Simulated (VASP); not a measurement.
These are PBEsol GGA, VASP's PBE PAW potentials (set 64) (plane waves; VASP) values and carry that method's errors.

VASP input:

### POSCAR
```
NiSi2
1
    0.0000000000     2.6477148062     2.6477148062
    2.6477148062    -0.0000000000     2.6477148062
    2.6477148062     2.6477148062     0.0000000000
Si Ni
2 1
Direct
  0.2500000000   0.2500000000   0.2500000000
  0.7500000000   0.7500000000   0.7500000000
  0.0000000000   0.0000000000   0.0000000000
```

File KPOINTS:
```
Regular mesh
0
gamma
 10 10 10
```

### INCAR
```
ALGO=Normal
EDIFF=1E-6
EDIFFG=-0.02
ENCUT=500
GGA=PS
IBRION=2
ISIF=3
ISMEAR=1
LASPH=.TRUE.
LCHARG=.FALSE.
LMAXMIX=4
LREAL=.FALSE.
LWAVE=.FALSE.
NELM=100
NSW=40
PREC=Accurate
PSTRESS=100
SIGMA=0.1
SYSTEM=NiSi2
```

POTCAR, in this order: Si Ni (PBE.64 set). Program: vasp_std.

Task: Estimate the energy per atom (σ→0), pressure, band gap (on the k-mesh).

Result: 
```
Item                                                        Result
------------------------  ----------------------------------------
energy per atom (σ→0)                               -6.306 eV/atom
band gap (on the k-mesh)  none (metal, semimetal or under 0.01 eV)
pressure                                                  9.90 GPa
```

### OSZICAR
```
...
DAV:   8    -0.189839461947E+02    0.35168E-01   -0.22357E+00  1820   0.249E+01    0.287E+00
DAV:   9    -0.189224130834E+02    0.61533E-01   -0.32032E-01  1481   0.124E+01    0.643E-01
DAV:  10    -0.189197297171E+02    0.26834E-02   -0.17831E-02  1616   0.317E+00    0.239E-01
DAV:  11    -0.189196643449E+02    0.65372E-04   -0.12673E-03  1750   0.441E-01    0.683E-02
DAV:  12    -0.189196880204E+02   -0.23675E-04   -0.77566E-05  1907   0.153E-01    0.306E-02
DAV:  13    -0.189196787100E+02    0.93103E-05   -0.24443E-05  1685   0.124E-01    0.949E-03
DAV:  14    -0.189196786934E+02    0.16608E-07   -0.30381E-06  1288   0.155E-02
   1 F= -.16602641E+02 E0= -.16601914E+02  d E =-.166026E+02
```

The compound is NiSi2 in the fluorite structure. It was relaxed first under an external pressure of 10 GPa. With PSTRESS set, F and E0 in the last line of OSZICAR include the pressure–volume term, so they are enthalpies; the energy per atom in the table leaves this term out. The run is not spin-polarised, so no magnetic state was tried.
